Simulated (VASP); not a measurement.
Computed with LDA (Ceperley-Alder, Perdew-Zunger), VASP's LDA PAW potentials (set 64) (plane waves; VASP).

A VASP calculation is set up with these files.

**POSCAR**
```
MoSe2
3.2502190
  0.4999998942  -0.8660253455   0.0000000000
  0.4999998942   0.8660253455   0.0000000000
  0.0000000000   0.0000000000   3.9089904437
Mo Se
2 4
Direct
  0.3333330000   0.6666670000   0.2500000000
  0.6666670000   0.3333330000   0.7500000000
  0.3333330000   0.6666670000   0.8807156115
  0.6666670000   0.3333330000   0.3807156115
  0.6666670000   0.3333330000   0.1192843885
  0.3333330000   0.6666670000   0.6192843885
```

**KPOINTS**
```
Automatic mesh
0
Gamma
8 8 2
0 0 0
```

### INCAR
```
! general
SYSTEM    =  MoSe2
PREC      =  Accurate
ENCUT     =  400   ! plane-wave cut-off (eV)
LREAL     =  .FALSE.   ! projection in real space or not
LASPH     =  .TRUE.   ! aspherical one-centre terms

! electronic loop
EDIFF     =  1E-8
NELM      =  100
ALGO      =  Normal
LMAXMIX   =  4   ! l cut-off of mixed one-centre charges

! smearing
ISMEAR    =  0   ! Gaussian
SIGMA     =  0.01   ! width (eV)

! output
LWAVE     =  .FALSE.
LCHARG    =  .FALSE.

! other
LEPSILON  =  .TRUE.
```

POTCAR, in this order: Mo_sv Se (LDA.64 set). Program: vasp_std.

Output

**OUTCAR**
```


 HEAD OF MICROSCOPIC STATIC DIELECTRIC TENSOR (INDEPENDENT PARTICLE, excluding Hartree and local field effects)
 ------------------------------------------------------
          17.966641     0.000000     0.000000
           0.000000    17.966646    -0.000000
           0.000000     0.000000    12.630157
 ------------------------------------------------------

 MACROSCOPIC STATIC DIELECTRIC TENSOR (including local field effects in DFT)
 ------------------------------------------------------
          16.950680     0.000000     0.000000
          -0.000000    16.950685     0.000000
          -0.000000     0.000000     9.171838
 ------------------------------------------------------

 PIEZOELECTRIC TENSOR (including local field effects)  for field in x, y, z        (e  Angst)
          XX          YY          ZZ          XY          YZ          ZX
  --------------------------------------------------------------------------------
  x     0.00000     0.00000     0.00000     0.00000     0.00000     0.00000
  y     0.00000     0.00000     0.00000     0.00000     0.00000     0.00000
  z     0.00000     0.00000     0.00000     0.00000     0.00000     0.00000

 PIEZOELECTRIC TENSOR (including local field effects)  for field in x, y, z        (C/m^2)
          XX          YY          ZZ          XY          YZ          ZX
  --------------------------------------------------------------------------------
  x     0.00000     0.00000     0.00000     0.00000     0.00000     0.00000
  y     0.00000     0.00000     0.00000     0.00000     0.00000     0.00000
  z     0.00000     0.00000     0.00000     0.00000     0.00000     0.00000

 BORN EFFECTIVE CHARGES (including local field effects) (in |e|, cummulative output)
 ---------------------------------------------------------------------------------
 ion    1
    1    -1.87488     0.00000     0.00000
    2     0.00000    -1.87488     0.00000
    3     0.00000    -0.00000    -1.18226
 ion    2
    1    -1.87488     0.00000     0.00000
    2     0.00000    -1.87488     0.00000
    3     0.00000     0.00000    -1.18226
 ion    3
    1     0.93744     0.00000     0.00000
    2     0.00000     0.93744    -0.00000
    3    -0.00000    -0.00000     0.59113
 ion    4
    1     0.93744     0.00000    -0.00000
    2     0.00000     0.93744     0.00000
    3     0.00000    -0.00000     0.59113
 ion    5
    1     0.93744     0.00000     0.00000
    2     0.00000     0.93744    -0.00000
    3     0.00000     0.00000     0.59113
 ion    6
    1     0.93744     0.00000    -0.00000
    2     0.00000     0.93744     0.00000
    3    -0.00000     0.00000     0.59113
```
(Selected blocks of OUTCAR.)

The dielectric response may not be converged in the k-mesh; for small gaps it tends to come out too large.

The compound is MoSe2 in the 2H layered structure. It was relaxed first.
